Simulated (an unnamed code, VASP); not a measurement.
# Cu (Cu(331) slab): VASP beside the unnamed code, part 3 of 3

Wanted: the spread between two codes on one cell, functional and k mesh. Of the first pair: The structure shown is the start of the unnamed-code relaxation below; VASP solves that cell, so the two are compared at the walk's first step.

VASP 6.6.1 and the unnamed code.

So far. Step 4 (Side by side): The forces differ by 7.5 meV/Å r.m.s., which is 6.3 % of the r.m.s. force of 0.120 eV/Å (both taken over all components). Where the cell holds vacuum, a pressure given here is an average over it and none of the material. Step 5 (unnamed code: relaxation, PBE): This is the run of step 2 again, met here at its other cell.

## (6) VASP: single point, PBE, relaxed atoms in a fixed cell, pair 2

Level of this step: PBE; plane waves and PAW (Cu) (VASP).

The same cell, functional, mesh and smearing now go to VASP, with its own data sets.

File INCAR:

```
SYSTEM = Cu
PREC = Accurate
ENCUT = 520
EDIFF = 1E-06
NELM = 120
ISMEAR = -1
SIGMA = 0.1
LREAL = .FALSE.
ALGO = Normal
GGA = PE
NBANDS = 192
LASPH = .TRUE.
LORBIT = 11
LWAVE = .FALSE.
LCHARG = .FALSE.
ISIF = 2
GGA_COMPAT = .FALSE.
KPAR = 4
```

File POSCAR:

```
Cu
1.0
    5.1406700000      0.0000000000      0.0000000000
    1.2851700000      5.6019100000      0.0000000000
    0.0000000000      0.0000000000     26.6749700000
Cu
30
Direct
    0.1848000000      0.2602500000      0.2866200000
    0.0261150000      0.8950900000      0.3131500000
    0.3662550000      0.5339250000      0.3429100000
    0.2096250000      0.1601000000      0.3761800000
    0.0522100000      0.7892500000      0.4066300000
    0.3942750000      0.4220200000      0.4377200000
    0.2367550000      0.0524700000      0.4688900000
    0.0789500000      0.6842100000      0.5000000000
    0.4211450000      0.3159500000      0.5311100000
    0.2636250000      0.9464000000      0.5622800000
    0.1056900000      0.5791700000      0.5933700000
    0.4482750000      0.2083200000      0.6238200000
    0.2916450000      0.8344950000      0.6570900000
    0.1317850000      0.4733300000      0.6868500000
    0.4731000000      0.1081700000      0.7133800000
    0.6848000000      0.2602500000      0.2866200000
    0.5261150000      0.8950900000      0.3131500000
    0.8662550000      0.5339250000      0.3429100000
    0.7096250000      0.1601000000      0.3761800000
    0.5522100000      0.7892500000      0.4066300000
    0.8942750000      0.4220200000      0.4377200000
    0.7367550000      0.0524700000      0.4688900000
    0.5789500000      0.6842100000      0.5000000000
    0.9211450000      0.3159500000      0.5311100000
    0.7636250000      0.9464000000      0.5622800000
    0.6056900000      0.5791700000      0.5933700000
    0.9482750000      0.2083200000      0.6238200000
    0.7916450000      0.8344950000      0.6570900000
    0.6317850000      0.4733300000      0.6868500000
    0.9731000000      0.1081700000      0.7133800000
```

File KPOINTS:

```
Automatic mesh
0
Gamma
5 4 1
0 0 0
```

The projector-augmented-wave data sets are Cu (PBE family, release 64).

Started as:

```sh
$ mpirun -np 4 vasp_std
```

What it wrote:

```text
[banner, memory and clock lines left out]
running    4 mpi-ranks, on    1 nodes
[...]
[... a notice as in an earlier step ...]

 LDA part: xc-table for (Slater+PW92), standard interpolation
 POSCAR, INCAR and KPOINTS ok, starting setup
[...]
entering main loop
       N       E                     dE             d eps       ncg     rms          rms(c)
DAV:   1     0.333672674887E+04    0.33367E+04   -0.14226E+05  4224   0.240E+03
DAV:   2     0.411239228445E+03   -0.29255E+04   -0.28449E+04  4224   0.528E+02
DAV:   3    -0.966229855764E+02   -0.50786E+03   -0.47351E+03  4224   0.254E+02
DAV:   4    -0.130457110169E+03   -0.33834E+02   -0.32179E+02  4592   0.882E+01
[...]
DAV:  28    -0.106636642039E+03   -0.13130E-04   -0.52275E-07  2680   0.411E-03    0.736E-04
DAV:  29    -0.106636647808E+03   -0.57687E-05   -0.47484E-07  2632   0.460E-03    0.597E-04
DAV:  30    -0.106636648252E+03   -0.44472E-06   -0.10283E-07  2688   0.282E-03
   1 F= -.10663665E+03 E0= -.10648590E+03  d E =-.301492E+00
```

From OUTCAR (step 6):

```text
  Total       -3.0033652     -4.6814197      1.1134189      0.0637902     -0.1424452      0.0051053
  in kB       -6.2641036     -9.7640134      2.3222522      0.1330470     -0.2970972      0.0106480
  external PRESSURE =      -4.5686216 kB  Pullay stress =       0.0000000 kB

 POSITION                                       TOTAL-FORCE (eV/Angst)
 -----------------------------------------------------------------------------------
      1.28446      1.45790      7.64558         0.000266      0.006019     -0.058887
      1.28459      5.01421      8.35327         0.000024     -0.000402     -0.021447
      2.56898      2.99100      9.14711         0.000499      0.010986     -0.002989
      1.28337      0.89687     10.03459        -0.000512     -0.007950      0.034917
      1.28271      4.42131     10.84684        -0.000899     -0.007881     -0.000201
      2.56921      2.36412     11.67617        -0.000384      0.001110     -0.001171
      1.28451      0.29393     12.50763        -0.000412      0.001898     -0.000074
      1.28518      3.83288     13.33748        -0.000000      0.000000      0.000000
      2.57102      1.76992     14.16734         0.000412     -0.001898      0.000074
      2.57149      5.30165     14.99880         0.000384     -0.001110      0.001171
      1.28765      3.24446     15.82813         0.000899      0.007881      0.000201
      2.57216      1.16699     16.64038         0.000512      0.007950     -0.034917
      2.57172      4.67477     17.52786        -0.000499     -0.010986      0.002989
      1.28577      2.65155     18.32170        -0.000024      0.000402      0.021447
[...]
-----------------------------------------------------------------------------------
    total drift:                               -0.000542      0.000431     -0.001086

  FREE ENERGIE OF THE ION-ELECTRON SYSTEM (eV)
  ---------------------------------------------------
  free  energy   TOTEN  =      -106.6366482523 eV

  energy  without entropy=     -106.3351559852  energy(sigma->0) =     -106.48590212

[... 2 parts as in an earlier step ...]

[... 1 further part left out ...]
[key lines of the parts left out:]
E-fermi :   1.1291
```

## (7) Comparison

What differs besides the data sets and the points named for the pairs above, as far as they apply: the data sets hold 570 valence electrons in the unnamed code (on its default PAW (the set named soft_2) files) and 330 in VASP. Total energies have different zeros and are not compared.

The largest component of a force difference here is 29 meV/Å. Where the cell holds vacuum, a pressure given here is an average over it and none of the material.

## (8) Summary of results

```json
{"r.m.s. force difference (single point, PBE, start cell, pair 1)": "7.5 meV/Å", "r.m.s. force difference (single point, PBE, relaxed atoms in a fixed cell, pair 2)": "7.7 meV/Å"}
```

The r.m.s. force difference is 7.7 meV/Å (single point, PBE, relaxed atoms in a fixed cell, pair 2), within the 12 meV/Å picked in this series as the mark of a large difference. The data sets hold unlike numbers of valence electrons (570 in the unnamed code and 330 in VASP), so part of the differences may come from the potentials. Such differences can come from data sets, numerical settings and the points named under the comparisons, not from the functional's error against experiment.

[Lines on the potential files, build, host, timing and source positions are cut from VASP's logs without a mark.]

[Logs are printed without paths, hosts, clocks, repeated set-up lines and the standing remarks that a program may print on its own settings, such as how far it seeks lower states.]

[Hosts, paths, dates, database ids (printed as entryN), source tags and the programs' standing remarks are cut or masked in the printed files.]

[VASP runs that did not converge can be left out without a line of their own.]
